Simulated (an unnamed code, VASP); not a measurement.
**Cross-check of Zr (Zr strained to the junction's net) between VASP and the unnamed code**

Wanted: the spread between two codes on one cell, functional and k mesh. The structure shown is the end of the unnamed-code relaxation below.

Main program and level: unnamed code; plane waves, with VASP 6.6.1 beside it; PBE with D3(BJ).

## 1. The structure

Symmetry: P6_3/mmc, No. 194, hexagonal system. Conventional cell: a = 3.253 Å, b = 3.253 Å, c = 5.033 Å, α = 90.00°, β = 90.00°, γ = 120.00°. Nearest to Zr lie 12 Zr at 3.14 to 3.25 Å.

## 2. The unnamed code: relaxation, PBE with D3(BJ)

The unnamed code runs on its default PAW (the set named soft_2) files.

This run makes the geometry at which the two programs are then compared.

input.yaml

```yaml
crystal:
  lattice:
    - [3.253, 0.0, 0.0]
    - [-1.6265, 2.8171806385, 0.0]
    - [0.0, 0.0, 5.144230031]
  atoms:
    - { symbol: Zr, position: [0.0, 0.0, 0.0] }
    - { symbol: Zr, position: [0.3333333333, 0.6666666667, 0.5] }
kpoints:
  mp_grid: { grid: [12, 12, 6] }
scf:
  occupations: { method: fermi_dirac, width: 0.1 }
  max_iter: 150
hamiltonian:
  xc: pbe
  dispersion: d3bj
relax:
  f_tol: 0.01
  max_steps: 40
  cell: { fix: [a, b, angles] }
```

Launch:

```bash
dft run input.yaml --threads 4 --pin off --max-ram 10240MiB --backend cpu --events-out ev --progress --plain --runs-dir out
```

Numbers of over 12 decimals in the logs are rounded to 6 here.

Log:

```text
Engine: dft, aarch64-unknown-linux-gnu
Pseudopotentials: kind: paw
Pseudopotential: Zr, paw, valence charge 12, recommended cutoff 420 eV (normal), Zr.paw
Functional definition: PBE
  parameter kappa = 0.804
  parameter beta = 0.066725
  exchange = pbe_x(kappa = kappa, mu = beta*pi^2/3)
  correlation = pbe_c(beta = beta)
Crystal: 2 atoms, lattice volume = 47.143 Å³
Basis set: ecut = 420 eV, 929 PW (Γ), exchange–correlation on 48×48×72 points (8 copies of the dense FFT grid, shifted against one another)
Bands: 16, of which v1, the nominal top of the filled ones, is band 12 counted from 1 (11 counted from 0)
Symmetry: 24 space group operations
Space group: P63/mmc (ITA 194), of the structure as read, at distance tolerance 3.6e-5 Å
k-points: 76 of 864
Non-local potential: Zr, projectors of the file, l = 0: 3, l = 1: 2, l = 2: 2, l = 3: 2
PAW form: soft (Blöchl's): semilocal exchange-correlation on the pseudo side does not see the compensation charge
PAW one-centre angular grid: Zr, 590 points (default); XC on 64 Gauss nodes
Initial density: superposition of atomic densities (neutral atoms: chi_scale 0, normalization atom), corrected by the library's trained network
Initial wavefunctions: pseudopotential atomic-orbital guess
Functional: x = pbe(κ = 0.804, μ = 0.219515), c = pbe(β = 0.066725)
SCF iter   1: F=—  HF=-8368.746567 eV  |F-HF|=—  |Δ(HF+E_count)|=         —  Δρ=2.81e-3  dr2=1.50e-3  ethr=1.77e-3  ⟨swp⟩=5.0  Hψ=11347  notcnv=0
automatic band count: the SCF goes on with 20 bands, as 16 were too few: the levels above may hold too much charge
preconditioner: auto → none  [metal: Δε(μ)=0.013 eV  Ē_g=4.863 eV  σ=0.100 eV  W_gap=0.03  n_scr=8 (ndim 8)  ℏωp=15.3 eV  f_vac=0.000  D(μ)=2.10/eV (n_scr^D=22)  sad-step TF]
SCF iter   2: F=—  HF=-8368.745805 eV  |F-HF|=—  |Δ(HF+E_count)|=   7.63e-4  Δρ=1.69e-3  dr2=5.86e-4  ethr=6.26e-6  ⟨swp⟩=2.8  Hψ=2947  notcnv=0
SCF iter   3: F=—  HF=-8368.746120 eV  |F-HF|=—  |Δ(HF+E_count)|=   3.15e-4  Δρ=2.85e-4  dr2=1.69e-5  ethr=2.44e-6  ⟨swp⟩=3.0  Hψ=2421  notcnv=0
SCF iter   4: F=—  HF=-8368.746111 eV  |F-HF|=—  |Δ(HF+E_count)|=   9.49e-6  Δρ=8.02e-5  dr2=1.06e-6  ethr=7.04e-8  ⟨swp⟩=2.9  Hψ=2476  notcnv=0
iter 5 did not close the SCF: its close was put off for the readings that it lacked (scf_convergence_deferred on its scf_iter line)
SCF iter   5: F=-8368.746111 eV  HF=-8368.746111 eV  |F-HF|=3.71e-9  |Δ(HF+E_count)|=   1.35e-7  Δρ=1.46e-5  dr2=4.61e-8  ethr=4.41e-9  ⟨swp⟩=1.2  Hψ=1569  notcnv=0
SCF iter   6: F=-8368.746111 eV  HF=-8368.746111 eV  |F-HF|=1.04e-10  |Δ(HF+E_count)|=   4.36e-9  Δρ=1.01e-6  dr2=1.27e-10  ethr=1.92e-10  ⟨swp⟩=2.0  Hψ=4868  notcnv=0
SCF 1 converged in 6 iterations: F = -8368.746111 eV  dr2 = 1.27e-10
  greatest PAW one-centre occupation: 0.996 electrons in one spin orbital (limit 2), on the Zr atom at site 1 (counted from 0), in its partial waves of l = 0
relax step   1: F+E_penalty+E_count = -8368.74611081 eV  Δ(F+E_penalty+E_count) = +0.000e0 eV  max|allowed force component| = 7.517e-17 eV/Å  Δτ_max = 0.0000 Å  P = -4.288 GPa  Ω = 47.143 Å³  fix = [a, b, alpha, beta, gamma]  reactions: a -4.658, b -4.658 GPa  (6 SCF iters, dr2 threshold 1.00e-7 eV, accepted)
[...]
relax step   3: F+E_penalty+E_count = -8368.75766667 eV  Δ(F+E_penalty+E_count) = -3.643e-3 eV  max|allowed force component| = 9.483e-17 eV/Å  Δτ_max = 0.0000 Å  P = -2.318 GPa  Ω = 46.155 Å³  energy of the carried Pulay correction = +1.147e-4 eV  fix = [a, b, alpha, beta, gamma]  reactions: a -3.425, b -3.425 GPa  (6 SCF iters, dr2 threshold 2.00e-7 eV, accepted)
[...]
relax step   4: F+E_penalty+E_count = -8368.75767886 eV  Δ(F+E_penalty+E_count) = -1.220e-5 eV  max|allowed force component| = 7.401e-17 eV/Å  Δτ_max = 0.0000 Å  P = -2.260 GPa  Ω = 46.128 Å³  energy of the carried Pulay correction = +1.179e-4 eV  fix = [a, b, alpha, beta, gamma]  reactions: a -3.389, b -3.389 GPa  (6 SCF iters, dr2 threshold 2.64e-8 eV, accepted)
[...]
relax step   5: F+E_penalty+E_count = -8368.75757644 eV  Δ(F+E_penalty+E_count) = +1.024e-4 eV  max|allowed force component| = 6.939e-17 eV/Å  Δτ_max = 0.0000 Å  P = -2.262 GPa  Ω = 46.128 Å³  fix = [a, b, alpha, beta, gamma]  reactions: a -3.389, b -3.389 GPa  stress off target by 6.52e-3 GPa on what of the cell is left free  SCF on the basis re-selected at this cell (its energy is not comparable with the rows above)  (8 SCF iters)
basis re-selected at this cell: Δ(F+E_penalty+E_count) = +1.024e-4 eV, ΔP = -0.002 GPa vs the last step (what re-selecting the basis moved, of the pressure what is left beyond the Pulay correction that the steps carried, after the strain that the cell walked since its last selection, with what the two solves' SCF thresholds leave and, on support functions, any second-order correction that the steps lacked; it is no m [...]
SCF converged after 8 iterations
Free energy (F): -8368.757576 eV
Harris-Foulkes:  -8368.757576 eV  (|F-HF|=3.64e-12)
Internal energy: -8368.689029 eV  (E = F + TS)
E sigma→0 (E₀):  -8368.723303 eV
Entropy (-TS):   -0.068547 eV (-34.274 meV/atom)
Fermi energy:    14.141161 eV
--- Per-component energies (eV) ---
  E_band       = -189.890860
  E_kinetic    = 665.869821
  E_local      = -1246.205464  (includes V_loc(G=0)·N_el)
  E_nonlocal   = 161.151764
  E_hartree    = 386.053816
  E_xc         = -323.139942
  E_vxc        = -381.620556  (∫ρ·V_xc dr)
  E_paw        = -5908.300975  (= ΣΔE_a)
  E_vpaw       = -161.194106  (= ΣTr[D̂ρ^β])
  E_aug_tail   = 0.000049  (compensation charges beyond the density's cutoff)
  E_ewald      = -2103.050686
  E_disp       = -1.067412  (pairwise vdW)
  E_smearing   = -0.068547  (= −TS)
  E_closure    = 0.000000  (closes the sum)
  Σ components = -8368.757576   (vs F -8368.757576, Δ=0.00e0)
--- Forces (eV/Å), atoms counted from 1 ---
  atom   1  Zr     0.00000000    -0.00000000     0.00000000
  atom   2  Zr    -0.00000000     0.00000000     0.00000000
  max |Σ_I F_I| component: 9.25e-18 eV/Å
--- Stress (GPa, compression-positive) ---
       -3.389342       0.000000       0.000000
       -0.000000      -3.389342       0.000000
        0.000000       0.000000      -0.006524
  P = ⅓ Tr σ = -2.2617 GPa (-22.617 kbar)
--- Relaxed structure (4 steps of the walk, 4 accepted, 1 SCFs on fresh bases) ---
  F+E_penalty+E_count = -8368.75757644 eV   max|allowed force component| = 6.939e-17 eV/Å   (the final SCF, on the basis selected at the relaxed cell)
  cell:  # Å, volume = 46.1277 Å³
    - [3.253000, 0, 0]
    - [-1.626500, 2.817181, 0]
    - [0, 0, 5.033416]
  atoms:
    - { symbol: Zr, position: [9.251858539620032e-18, -5.0885221963063406e-17, 0] }
    - { symbol: Zr, position: [0.333333, 0.666667, 0.5] }
```

Run time: 3.3 s. Hardware: 4 threads of Arm Neoverse V2, shared host; peak memory 0.36 GiB.

In the SCF lines HF is the Harris–Foulkes energy and dr2 the Hartree energy of the density residual, in eV; the loop may stop once dr2 is under the threshold and the program's other checks hold. Hψ counts applications of the Hamiltonian.

## 3. VASP: single point, PBE with D3(BJ)

The same cell, functional, mesh and smearing now go to VASP, with its own data sets.

Lines of VASP's logs that name or quote its potential files are left out.

INCAR

```
SYSTEM = Zr
PREC = Accurate
ENCUT = 500
EDIFF = 1E-06
NELM = 120
ISMEAR = -1
SIGMA = 0.1
LREAL = .FALSE.
ALGO = Normal
GGA = PE
IVDW = 12
NBANDS = 18
LASPH = .TRUE.
LORBIT = 11
LWAVE = .FALSE.
LCHARG = .FALSE.
ISIF = 2
GGA_COMPAT = .FALSE.
KPAR = 2
```

POSCAR

```
Zr
1.0
    3.2530000000      0.0000000000      0.0000000000
   -1.6265000000      2.8171806385      0.0000000000
    0.0000000000      0.0000000000      5.0334156823
Zr
2
Direct
    0.0000000000      0.0000000000      0.0000000000
    0.3333333333      0.6666666667      0.5000000000
```

KPOINTS

```
Automatic mesh
0
Gamma
12 12 6
0 0 0
```

PAW data sets: Zr_sv (PBE family, release 64).

Launch:

```bash
mpirun -np 2 vasp_std
```

Log:

```text
[banner, memory and clock lines left out]
running    2 mpi-ranks, on    1 nodes
 distrk:  each k-point on    1 cores,    2 groups
 distr:  one band on    1 cores,    1 groups

 POSCAR found type information on POSCAR Zr
 POSCAR found :  1 types and       2 ions
 LDA part: xc-table for (Slater+PW92), standard interpolation
 POSCAR, INCAR and KPOINTS ok, starting setup
 FFT: planning ... GRIDC
 FFT: planning ... GRID_SOFT
 FFT: planning ... GRID
 WAVECAR not read
 entering main loop
       N       E                     dE             d eps       ncg     rms          rms(c)
DAV:   1     0.211315922392E+03    0.21132E+03   -0.13179E+04  2736   0.129E+03
DAV:   2    -0.454361560123E+01   -0.21586E+03   -0.21234E+03  3200   0.371E+02
DAV:   3    -0.174937889695E+02   -0.12950E+02   -0.12841E+02  4980   0.683E+01
DAV:   4    -0.177499366035E+02   -0.25615E+00   -0.25592E+00  3186   0.969E+00
DAV:   5    -0.177574209661E+02   -0.74844E-02   -0.74803E-02  4148   0.118E+00    0.146E+01
DAV:   6    -0.171669098342E+02    0.59051E+00   -0.93590E-01  2958   0.768E+00    0.576E+00
DAV:   7    -0.170533161310E+02    0.11359E+00   -0.61410E-01  3914   0.542E+00    0.113E+00
DAV:   8    -0.170592996419E+02   -0.59835E-02   -0.39246E-02  3594   0.154E+00    0.277E-01
DAV:   9    -0.170594894548E+02   -0.18981E-03   -0.17071E-03  3346   0.394E-01    0.331E-02
DAV:  10    -0.170594463926E+02    0.43062E-04   -0.45220E-05  3776   0.425E-02    0.230E-02
DAV:  11    -0.170594461167E+02    0.27585E-06   -0.10466E-05  3030   0.372E-02    0.338E-03
DAV:  12    -0.170594460601E+02    0.56563E-07   -0.34629E-07  1678   0.437E-03
   1 F= -.18126471E+02 E0= -.18092207E+02  d E =-.685290E-01
```

Parts of OUTCAR (step 3):

```text
ion  position               nearest neighbor table
   1  0.000  0.000  0.000-   2 3.14   2 3.14   2 3.14   2 3.14   2 3.14   2 3.14
   2  0.333  0.667  0.500-   1 3.14   1 3.14   1 3.14   1 3.14   1 3.14   1 3.14

  LATTYP: Found a hexagonal cell.
 ALAT       =     3.2530000000
 C/A-ratio  =     1.5473149961

 Subroutine GETGRP returns: Found 24 space group operations
 (whereof 12 operations were pure point group operations)

The static configuration has the point symmetry D_3h.
 The point group associated with its full space group is D_6h.

 Found     76 irreducible k-points:

   k-points           NKPTS =     76   k-points in BZ     NKDIM =     76   number of bands    NBANDS=     18

   dimension x,y,z NGX =    24 NGY =   24 NGZ =   40
   dimension x,y,z NGXF=    48 NGYF=   48 NGZF=   80

   ENCUT  =  500.0 eV  36.75 Ry    6.06 a.u.   5.93  5.93  9.18*2*pi/ulx,y,z

   NELECT =      24.0000    total number of electrons

 k-points in reciprocal lattice and weights: Automatic mesh
   0.00000000  0.00000000  0.00000000       0.001
   0.08333333 -0.00000000  0.00000000       0.007
   0.16666667 -0.00000000  0.00000000       0.007
   0.25000000 -0.00000000  0.00000000       0.007
   0.33333333 -0.00000000  0.00000000       0.007
   0.41666667 -0.00000000  0.00000000       0.007
   0.50000000 -0.00000000  0.00000000       0.003
   0.08333333  0.08333333  0.00000000       0.007
   0.16666667  0.08333333  0.00000000       0.014
[...]
0.33333333  0.25000000  0.50000000       0.014
   0.33333333  0.33333333  0.50000000       0.002

 average (electrostatic) potential at core
       1 -74.4951       2 -74.4951

 E-fermi :   9.0815

 k-point     1 :       0.0000    0.0000    0.0000
  band No.  band energies     occupation
    ...
      6     -17.2384      2.00000
      7     -17.2384      2.00000
      8     -17.2006      2.00000
      9       3.4275      2.00000
     10       6.0471      2.00000
     11       9.9074      0.00052
     12       9.9074      0.00052
     13      10.3645      0.00001
     14      10.5506      0.00000
     15      10.6779      0.00000
    ...

 k-point     2 :       0.0833   -0.0000    0.0000
  band No.  band energies     occupation
    ...
      6     -17.2845      2.00000
      7     -17.2433      2.00000
      8     -17.2116      2.00000
      9       3.6199      2.00000
     10       6.2159      2.00000
     11       9.4970      0.03088
     12      10.0846      0.00009
     13      10.0929      0.00008
     14      10.5106      0.00000
     15      10.6896      0.00000
    ...

 k-point     3 :       0.1667   -0.0000    0.0000
  band No.  band energies     occupation
    ...
      8     -17.2449      2.00000
      9       4.1614      2.00000
     10       6.6429      2.00000
     11       8.8899      1.74342
     12       9.1639      0.60989
     13      10.1561      0.00004
     14      10.5059      0.00000
     15      10.6044      0.00000
     16      10.6739      0.00000
     17      11.1881      0.00000
    ...

 Edisp (eV)   -1.06703

  Total      -0.96450    -0.96450     0.00904     0.00000     0.00000     0.00000
  in kB     -33.50041   -33.50041     0.31397     0.00000     0.00000     0.00000
  external pressure =      -22.23 kB  Pullay stress =        0.00 kB

  energy-cutoff  :      500.00
  volume of cell :       46.13
      direct lattice vectors                 reciprocal lattice vectors
     3.253000000  0.000000000  0.000000000     0.307408546  0.177482407  0.000000000
    -1.626500000  2.817180639  0.000000000     0.000000000  0.354964814  0.000000000
     0.000000000  0.000000000  5.033415682     0.000000000  0.000000000  0.198672246

 POSITION                                       TOTAL-FORCE (eV/Angst)
 -----------------------------------------------------------------------------------
      0.00000      0.00000      0.00000        -0.000000      0.000000      0.000000
     -0.00000      1.87812      2.51671         0.000000      0.000000      0.000000
 -----------------------------------------------------------------------------------
    total drift:                                0.000000     -0.000000     -0.000000

  FREE ENERGIE OF THE ION-ELECTRON SYSTEM (eV)
  ---------------------------------------------------
  free  energy   TOTEN  =       -18.1264712799 eV

  energy  without entropy=      -18.0579422382  energy(sigma->0) =      -18.09220676

 total charge
# of ion       s       p       d       tot
------------------------------------------
    1        2.235   5.960   1.636   9.831
    2        2.235   5.960   1.636   9.831
--------------------------------------------------
tot          4.470  11.921   3.271  19.662

[... 3 further parts left out ...]
```

Dispersion corrections of this kind ignore metallic screening and tend to overbind metals.

## 4. Differences

Known differences besides the potentials themselves: the cutoff is 420 eV in the unnamed code and 500 eV in VASP; the unnamed code's pressure holds a Pulay correction, VASP's none. Total energies have different zeros and are not compared.

The two programs side by side:

| quantity | unnamed code | VASP | difference |
| --- | --- | --- | --- |
| pressure (GPa) | -2.26 | -2.22 | -0.04 |

## 5. Summary of results

- difference in pressure (single point, PBE with D3(BJ)): -0.039 GPa

**Reading.** The difference in pressure is -0.039 GPa (single point, PBE with D3(BJ)), within the 1 GPa picked in this series as the mark of a large difference. How closely two codes agree says nothing of how well the functional describes the real material.

[Lines on the potential files, build, host, timing and source positions are cut from VASP's logs without a mark.]

[Logs are printed without paths, hosts, clocks, repeated set-up lines and the standing remarks that a program may print on its own settings, such as how far it seeks lower states.]

[Hosts, paths, dates, database ids (printed as entryN), source tags and the programs' standing remarks are cut or masked in the printed files.]

[VASP runs that did not converge can be left out without a line of their own.]
